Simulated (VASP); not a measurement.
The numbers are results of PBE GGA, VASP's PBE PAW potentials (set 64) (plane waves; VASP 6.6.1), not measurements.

The input files of a VASP run:

POSCAR:
```
VN
2.8842090
  0.0000000000   0.7071067792   0.7071067792
  0.7071067792   0.0000000000   0.7071067792
  0.7071067792   0.7071067792   0.0000000000
V N
1 1
Cartesian
  0.0000000000   0.0000000000   0.0000000000
  0.7071067792   0.7071067792   0.7071067792
```

KPOINTS:
```
Automatic mesh
0
Gamma
14 14 14
0 0 0
```

### INCAR
```
! general
SYSTEM  = VN
PREC    = Accurate
ENCUT   = 600
LREAL   = .FALSE.
LASPH   = .TRUE.

! electronic loop
EDIFF   = 1E-7
NELM    = 100
ALGO    = Normal
LMAXMIX = 4

! smearing
ISMEAR  = 1
SIGMA   = 0.1

! functional
GGA     = PE

! ions
ISIF    = 2

! output
LWAVE   = .FALSE.
LCHARG  = .FALSE.
```

POTCAR, in this order: V_sv N (PBE.64 set). Program: vasp_std.

Output

### OSZICAR
```
       N       E                     dE             d eps       ncg     rms          rms(c)
DAV:   1     0.157923363214E+03    0.15792E+03   -0.10934E+04  2704   0.175E+03
DAV:   2    -0.163826764080E+02   -0.17431E+03   -0.16914E+03  2909   0.450E+02
DAV:   3    -0.244798882664E+02   -0.80972E+01   -0.80091E+01  2979   0.100E+02
DAV:   4    -0.246091633569E+02   -0.12928E+00   -0.12896E+00  3119   0.116E+01
DAV:   5    -0.246107242746E+02   -0.15609E-02   -0.15609E-02  2947   0.118E+00    0.318E+01
DAV:   6    -0.203332224930E+02    0.42775E+01   -0.31580E+01  3442   0.743E+01    0.953E+00
DAV:   7    -0.194230749036E+02    0.91015E+00   -0.78186E+00  3129   0.366E+01    0.104E+01
DAV:   8    -0.193087505409E+02    0.11432E+00   -0.81138E-01  2900   0.139E+01    0.135E+00
DAV:   9    -0.192843753904E+02    0.24375E-01   -0.68930E-02  3003   0.411E+00    0.316E-01
DAV:  10    -0.192838383944E+02    0.53700E-03   -0.50056E-03  2834   0.898E-01    0.321E-01
DAV:  11    -0.192836053726E+02    0.23302E-03   -0.14258E-03  2744   0.521E-01    0.119E-01
DAV:  12    -0.192835982578E+02    0.71149E-05   -0.26506E-04  2739   0.218E-01    0.621E-02
DAV:  13    -0.192835893400E+02    0.89178E-05   -0.30530E-05  2744   0.736E-02    0.824E-03
DAV:  14    -0.192835892522E+02    0.87802E-07   -0.51053E-07  2868   0.956E-03
   1 F= -.19283589E+02 E0= -.19283667E+02  d E =0.233853E-03
```

File OUTCAR:
```
------------------------ aborting loop because EDIFF is reached ----------------------------------------
  FORCE on cell =-STRESS in cart. coord.  units (eV):
  Direction    XX          YY          ZZ          XY          YZ          ZX
  --------------------------------------------------------------------------------------
  Total        1.0533295      1.0533295      1.0533295     -0.0000000      0.0000000     -0.0000000
  in kB       99.4740187     99.4740187     99.4740187     -0.0000000      0.0000000     -0.0000000
  external PRESSURE =      99.4740187 kB  Pullay stress =       0.0000000 kB
  volume of cell :       16.97
      direct lattice vectors                 reciprocal lattice vectors
     0.000000000  2.039443736  2.039443736    -0.245164890  0.245164890  0.245164890
     2.039443736  0.000000000  2.039443736     0.245164890 -0.245164890  0.245164890
     2.039443736  2.039443736  0.000000000     0.245164890  0.245164890 -0.245164890
  FREE ENERGIE OF THE ION-ELECTRON SYSTEM (eV)
  ---------------------------------------------------
  free  energy   TOTEN  =       -19.2835892522 eV

  energy  without entropy=      -19.2838231047  energy(sigma->0) =      -19.28366720
```
(Selected blocks of OUTCAR.)

The compound is VN in the rock salt structure, which distorts at low temperature. This cell was strained or had an atom moved on purpose. The run is not spin-polarised, so no magnetic state was tried. VASP warned that the highest band is occupied, so more bands are needed.
